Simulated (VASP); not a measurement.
All values below come from PBE GGA, VASP's PBE PAW potentials (set 64) (plane waves; VASP).

VASP input:

### INCAR
```
ALGO = Normal
DIPOL = 0.5 0.5 0.5
EDIFF = 1E-6
ENCUT = 400
GGA = PE
IDIPOL = 3
ISMEAR = 1
LASPH = T
LCHARG = F
LDIPOL = T
LMAXMIX = 6
LORBIT = 11
LREAL = F
LVHAR = T
LWAVE = F
NELM = 100
NELMIN = 4
PREC = Normal
SIGMA = 0.1
SYSTEM = Pt16HO
```

**POSCAR**
```
Pt16HO
1
    5.6097938055     0.0000000000     0.0000000000
    0.0000000000     5.6097938055     0.0000000000
    0.0000000000     0.0000000000    20.1169541758
Pt O H
16 1 1
Direct
  0.2508156060   0.2508156060   0.3555718104
  0.7491843940   0.2508156060   0.3555718104
  0.2508156060   0.7491843940   0.3555718104
  0.7491843940   0.7491843940   0.3555718104
  0.0000000000   0.0000000000   0.4502243624
  0.5000000000   0.0000000000   0.4514122902
  0.0000000000   0.5000000000   0.4514122902
  0.5000000000   0.5000000000   0.4526415444
  0.2471147742   0.2471147742   0.5486038559
  0.7528852258   0.2471147742   0.5486038559
  0.2471147742   0.7528852258   0.5486038559
  0.7528852258   0.7528852258   0.5486038559
  0.0000000000   0.0000000000   0.6518049240
  0.5000000000   0.0000000000   0.6426398438
  0.0000000000   0.5000000000   0.6426398438
  0.5000000000   0.5000000000   0.6436166430
  0.0000000000   0.0000000000   0.7486141136
  0.0000000000   0.0000000000   0.7965814793
```

File KPOINTS:
```
Automatic mesh
0
Gamma
5 5 1
0 0 0
```

POTCAR, in this order: Pt O H (PBE.64 set). Program: vasp_std. Read from the step before: WAVECAR.

Unless said otherwise, spin-orbit coupling is left out, though it shifts the bands of the heavy elements here.

Problem. What does the run give for the energy per atom (σ→0), band gap (on the k-mesh)?

Solution. 
| Property | Result |
|---|---|
| energy per atom (σ→0) | -5.537 eV/atom |
| band gap (on the k-mesh) | none (metal, semimetal or under 0.01 eV) |

**OSZICAR**
```
...
DAV:   7    -0.996728102945E+02    0.58937E-04   -0.15108E-03  1392   0.149E-01    0.139E-01
DAV:   8    -0.996728103807E+02   -0.86129E-07   -0.35831E-04  1324   0.844E-02    0.136E-01
DAV:   9    -0.996727538534E+02    0.56527E-04   -0.63772E-05  1364   0.494E-02    0.112E-01
DAV:  10    -0.996727236609E+02    0.30193E-04   -0.72165E-05  1352   0.446E-02    0.818E-02
DAV:  11    -0.996726989796E+02    0.24681E-04   -0.34920E-05  1336   0.289E-02    0.491E-02
DAV:  12    -0.996726874091E+02    0.11571E-04   -0.16918E-05  1268   0.180E-02    0.204E-02
DAV:  13    -0.996726871353E+02    0.27377E-06   -0.67930E-06  1180   0.107E-02
   1 F= -.99672687E+02 E0= -.99670235E+02  d E =-.735580E-02
```

The cell is a thin slab with vacuum, built from Pt (fcc): (100) face, OH adsorbed on top of a Pt atom. Symmetry holds the O–H bond upright here, whereas OH free to relax on such a site tilts, so this isn't the adsorbate's lowest-energy geometry.
